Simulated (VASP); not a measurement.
Level of theory: PBE GGA with D3 dispersion (Becke-Johnson damping), VASP's PBE PAW potentials (set 64) (plane waves; VASP).

Input for VASP

### INCAR
```
SYSTEM  =  Pt slab of C/Pt
PREC  =  Normal; ENCUT  =  450; LREAL  =  Auto
LASPH  =  .TRUE.; SYMPREC  =  1E-4
EDIFF  =  1E-5; NELM  =  100; NELMIN  =  4
ALGO  =  Normal; LMAXMIX  =  6
ISMEAR  =  1; SIGMA  =  0.1
GGA  =  PE; IVDW  =  12
IBRION  =  2; NSW  =  70; ISIF  =  2
EDIFFG  =  -0.03
LWAVE  =  .TRUE.; LCHARG  =  .FALSE.
DIPOL  =  0.5 0.5 0.5
LDIPOL  =  .TRUE.; IDIPOL  =  3
```

**KPOINTS**
```
Automatic
0
Gamma
6 6 1
```

**POSCAR**
```
Pt slab of C/Pt
1.0
  4.9200000000   0.0000000000   0.0000000000
 -2.4600000000   4.2608450000   0.0000000000
  0.0000000000   0.0000000000  21.7896390000
Pt
12
Cartesian
  0.0000000000   0.0000000000   7.4999937438
  0.8199991800   1.4202802464   9.7632181778
  1.6399983600   0.0000000000  12.0264208222
  0.0000000000   0.0000000000  14.2896452562
 -0.0000024600   2.8405647536   7.4999937438
  3.2800016400   0.0000000000   9.7632181778
  1.6400008200   2.8405647536  12.0264208222
 -0.0000024600   2.8405647536  14.2896452562
  2.4600024600   1.4202802464   7.4999937438
 -1.6400008200   2.8405647536   9.7632181778
 -0.8199991800   1.4202802464  12.0264208222
  2.4600024600   1.4202802464  14.2896452562
```

POTCAR, in this order: Pt (PBE.64 set). Program: vasp_std.

The run wrote:

### OSZICAR
```
       N       E                     dE             d eps       ncg     rms          rms(c)
DAV:   1     0.760413024160E+03    0.76041E+03   -0.50146E+04  1008   0.129E+03
DAV:   2    -0.221153733325E+02   -0.78253E+03   -0.72751E+03  1192   0.276E+02
DAV:   3    -0.714364664922E+02   -0.49321E+02   -0.44888E+02  1224   0.628E+01
DAV:   4    -0.735158610393E+02   -0.20794E+01   -0.19804E+01  1248   0.126E+01
DAV:   5    -0.735781945712E+02   -0.62334E-01   -0.62264E-01  1304   0.213E+00    0.336E+01
DAV:   6    -0.705163554577E+02    0.30618E+01   -0.16807E+01  1088   0.181E+01    0.236E+01
DAV:   7    -0.820476878223E+02   -0.11531E+02   -0.47857E+01  1160   0.414E+01    0.310E+01
DAV:   8    -0.691472597178E+02    0.12900E+02   -0.16294E+01  1208   0.268E+01    0.475E+00
DAV:   9    -0.693273291520E+02   -0.18007E+00   -0.43853E+00  1176   0.933E+00    0.569E+00
DAV:  10    -0.690798698677E+02    0.24746E+00   -0.73934E-01  1072   0.507E+00    0.967E-01
DAV:  11    -0.690854144066E+02   -0.55445E-02   -0.55732E-02  1264   0.928E-01    0.911E-01
DAV:  12    -0.690794779852E+02    0.59364E-02   -0.13711E-02  1104   0.660E-01    0.260E-01
DAV:  13    -0.690794021825E+02    0.75803E-04   -0.12230E-03  1160   0.152E-01    0.135E-01
DAV:  14    -0.690792788665E+02    0.12332E-03   -0.38718E-04  1232   0.105E-01    0.229E-02
DAV:  15    -0.690792778153E+02    0.10512E-05   -0.33419E-05   840   0.221E-02
   1 F= -.75689253E+02 E0= -.75679126E+02  d E =-.756893E+02
       N       E                     dE             d eps       ncg     rms          rms(c)
DAV:   1    -0.690805479010E+02   -0.12690E-02   -0.11364E+01  1008   0.102E+01    0.676E-01
DAV:   2    -0.690935378152E+02   -0.12990E-01   -0.13369E-01  1048   0.149E+00    0.381E-01
DAV:   3    -0.690926591266E+02    0.87869E-03   -0.94865E-03  1104   0.360E-01    0.191E-01
DAV:   4    -0.690943055697E+02   -0.16464E-02   -0.92379E-03  1160   0.539E-01    0.538E-01
DAV:   5    -0.690923480666E+02    0.19575E-02   -0.57013E-03  1128   0.433E-01    0.558E-02
DAV:   6    -0.690923058457E+02    0.42221E-04   -0.21137E-04  1120   0.633E-02    0.228E-02
DAV:   7    -0.690923054049E+02    0.44078E-06   -0.49571E-05   992   0.228E-02
   2 F= -.75719627E+02 E0= -.75709809E+02  d E =-.303737E-01
       N       E                     dE             d eps       ncg     rms          rms(c)
DAV:   1    -0.690796221766E+02    0.12684E-01   -0.64157E+00  1008   0.767E+00    0.535E-01
DAV:   2    -0.690869997113E+02   -0.73775E-02   -0.75438E-02  1048   0.112E+00    0.349E-01
DAV:   3    -0.690876772523E+02   -0.67754E-03   -0.89979E-03  1104   0.460E-01    0.351E-01
DAV:   4    -0.690873576474E+02    0.31960E-03   -0.11962E-02  1168   0.622E-01    0.424E-01
DAV:   5    -0.690862708043E+02    0.10868E-02   -0.31260E-03  1160   0.313E-01    0.333E-02
DAV:   6    -0.690862495405E+02    0.21264E-04   -0.10557E-04  1104   0.419E-02    0.164E-02
DAV:   7    -0.690862476181E+02    0.19224E-05   -0.27219E-05   752   0.169E-02
   3 F= -.75726622E+02 E0= -.75717295E+02  d E =-.373690E-01
       N       E                     dE             d eps       ncg     rms          rms(c)
DAV:   1    -0.690684582585E+02    0.17791E-01   -0.14241E+01  1008   0.112E+01    0.727E-01
DAV:   2    -0.690899368178E+02   -0.21479E-01   -0.19676E-01  1096   0.186E+00    0.760E-01
DAV:   3    -0.690884251133E+02    0.15117E-02   -0.46416E-02  1088   0.118E+00    0.797E-01
DAV:   4    -0.690836868482E+02    0.47383E-02   -0.93815E-03  1056   0.515E-01    0.228E-01
DAV:   5    -0.690838044756E+02   -0.11763E-03   -0.40345E-03  1112   0.281E-01    0.189E-01
DAV:   6    -0.690834749856E+02    0.32949E-03   -0.14297E-03  1096   0.210E-01    0.643E-02
DAV:   7    -0.690834391549E+02    0.35831E-04   -0.15476E-04  1080   0.498E-02    0.133E-02
DAV:   8    -0.690834391522E+02    0.26739E-08   -0.17782E-05   576   0.142E-02
   4 F= -.75749470E+02 E0= -.75741302E+02  d E =-.228476E-01
       N       E                     dE             d eps       ncg     rms          rms(c)
DAV:   1    -0.689910890680E+02    0.92350E-01   -0.56654E+01  1008   0.223E+01    0.150E+00
DAV:   2    -0.690740274748E+02   -0.82938E-01   -0.78378E-01  1096   0.366E+00    0.142E+00
DAV:   3    -0.690740619237E+02   -0.34449E-04   -0.21644E-01  1096   0.233E+00    0.170E+00
DAV:   4    -0.690524617290E+02    0.21600E-01   -0.45483E-02  1064   0.114E+00    0.437E-01
DAV:   5    -0.690528163404E+02   -0.35461E-03   -0.15347E-02  1144   0.523E-01    0.353E-01
DAV:   6    -0.690517008851E+02    0.11155E-02   -0.60818E-03  1104   0.405E-01    0.137E-01
DAV:   7    -0.690515332957E+02    0.16759E-03   -0.66563E-04  1096   0.103E-01    0.296E-02
DAV:   8    -0.690515327656E+02    0.53012E-06   -0.53693E-05  1144   0.229E-02
   5 F= -.75769184E+02 E0= -.75762986E+02  d E =-.425617E-01
       N       E                     dE             d eps       ncg     rms          rms(c)
DAV:   1    -0.690530393570E+02   -0.15061E-02   -0.50656E-02  1008   0.666E-01    0.422E-02
DAV:   2    -0.690531040170E+02   -0.64660E-04   -0.64754E-04  1088   0.105E-01    0.340E-02
DAV:   3    -0.690531071877E+02   -0.31707E-05   -0.13277E-04  1016   0.585E-02    0.483E-02
DAV:   4    -0.690530888673E+02    0.18320E-04   -0.45184E-05   640   0.362E-02    0.123E-02
DAV:   5    -0.690530893478E+02   -0.48050E-06   -0.15476E-05   528   0.154E-02
   6 F= -.75769181E+02 E0= -.75762931E+02  d E =-.425584E-01
       N       E                     dE             d eps       ncg     rms          rms(c)
DAV:   1    -0.690563165116E+02   -0.32276E-02   -0.65398E-01  1008   0.244E+00    0.178E-01
DAV:   2    -0.690571255087E+02   -0.80900E-03   -0.79717E-03  1064   0.366E-01    0.172E-01
DAV:   3    -0.690571204227E+02    0.50860E-05   -0.11490E-03  1152   0.176E-01    0.905E-02
DAV:   4    -0.690570709949E+02    0.49428E-04   -0.12252E-03  1088   0.176E-01    0.126E-01
DAV:   5    -0.690569878003E+02    0.83195E-04   -0.31077E-04  1112   0.924E-02    0.121E-02
DAV:   6    -0.690569844003E+02    0.34000E-05   -0.11407E-05   584   0.152E-02
   7 F= -.75769330E+02 E0= -.75763027E+02  d E =-.149646E-03
       N       E                     dE             d eps       ncg     rms          rms(c)
DAV:   1    -0.690555007864E+02    0.14870E-02   -0.11194E-01  1008   0.101E+00    0.704E-02
DAV:   2    -0.690556454036E+02   -0.14462E-03   -0.13694E-03  1064   0.154E-01    0.819E-02
DAV:   3    -0.690556228345E+02    0.22569E-04   -0.12455E-04  1096   0.580E-02    0.306E-02
DAV:   4    -0.690556245391E+02   -0.17045E-05   -0.99261E-05  1048   0.438E-02
   8 F= -.75769517E+02 E0= -.75763222E+02  d E =-.336718E-03
```

File OUTCAR:
```
------------------------ aborting loop because EDIFF is reached ----------------------------------------
 Edisp (eV)   -6.71389
  FORCE on cell =-STRESS in cart. coord.  units (eV):
  Direction    XX          YY          ZZ          XY          YZ          ZX
  --------------------------------------------------------------------------------------
  Total     -20.00725   -20.00725    -0.03755     0.00000     0.00000     0.00000
  in kB     -70.17576   -70.17577    -0.13169     0.00000     0.00000     0.00000
  external pressure =      -46.83 kB  Pullay stress =        0.00 kB
  volume of cell :      456.78
      direct lattice vectors                 reciprocal lattice vectors
     4.920000000  0.000000000  0.000000000     0.203252033  0.117347615  0.000000000
    -2.460000000  4.260845000  0.000000000     0.000000000  0.234695231  0.000000000
     0.000000000  0.000000000 21.789639000     0.000000000  0.000000000  0.045893372
 POSITION                                       TOTAL-FORCE (eV/Angst)
 -----------------------------------------------------------------------------------
      0.00000      0.00000      7.56985         0.000000      0.000000      0.003523
      0.82000      1.42028      9.80529         0.000000     -0.000000     -0.000372
      1.64000      0.00000     11.98435        -0.000000      0.000000      0.000372
      0.00000      0.00000     14.21979        -0.000000      0.000000     -0.003523
     -0.00000      2.84056      7.56985         0.000000      0.000000      0.003523
      3.28000      0.00000      9.80529        -0.000000      0.000000     -0.000372
      1.64000      2.84056     11.98435        -0.000000      0.000000      0.000372
     -0.00000      2.84056     14.21979        -0.000000      0.000000     -0.003523
      2.46000      1.42028      7.56985         0.000000      0.000000      0.003523
     -1.64000      2.84056      9.80529        -0.000000      0.000000     -0.000372
     -0.82000      1.42028     11.98435         0.000000     -0.000000      0.000372
      2.46000      1.42028     14.21979        -0.000000     -0.000000     -0.003523
 -----------------------------------------------------------------------------------
    total drift:                                0.000000      0.000000      0.000000
  FREE ENERGIE OF THE ION-ELECTRON SYSTEM (eV)
  ---------------------------------------------------
  free  energy   TOTEN  =       -75.7695174504 eV

  energy  without entropy=      -75.7506305869  energy(sigma->0) =      -75.76322183

 reached required accuracy - stopping structural energy minimisation
```
(Selected blocks of OUTCAR.)

CONTCAR:
```
Pt slab of C/Pt
   1.00000000000000
     4.9199999999999999    0.0000000000000000    0.0000000000000000
    -2.4600000000000000    4.2608449999999998    0.0000000000000000
     0.0000000000000000    0.0000000000000000   21.7896390000000011
  Pt
    12
Direct
     0.0000000000000000    0.0000000000000000    0.3474059245749657
     0.3333330000000032    0.3333330000000032    0.4499979755661336
     0.3333330000000032    0.0000000000000000    0.5500020244338665
     0.0000000000000000    0.0000000000000000    0.6525940754250342
     0.3333330000000032    0.6666669999999968    0.3474059245749657
     0.6666669999999968    0.0000000000000000    0.4499979755661336
     0.6666669999999968    0.6666669999999968    0.5500020244338665
     0.3333330000000032    0.6666669999999968    0.6525940754250342
     0.6666669999999968    0.3333330000000032    0.3474059245749657
     0.0000000000000000    0.6666669999999968    0.4499979755661336
     0.0000000000000000    0.3333330000000032    0.5500020244338665
     0.6666669999999968    0.3333330000000032    0.6525940754250342
```

The cell is a thin slab with vacuum, built from Pt (fcc) and stretched in the plane to fit a graphite cell (Pt–Pt 2.84 Å within a layer). The cell was held fixed while the atoms relaxed, so a large in-plane stress remains: this is not the surface of unstrained Pt.
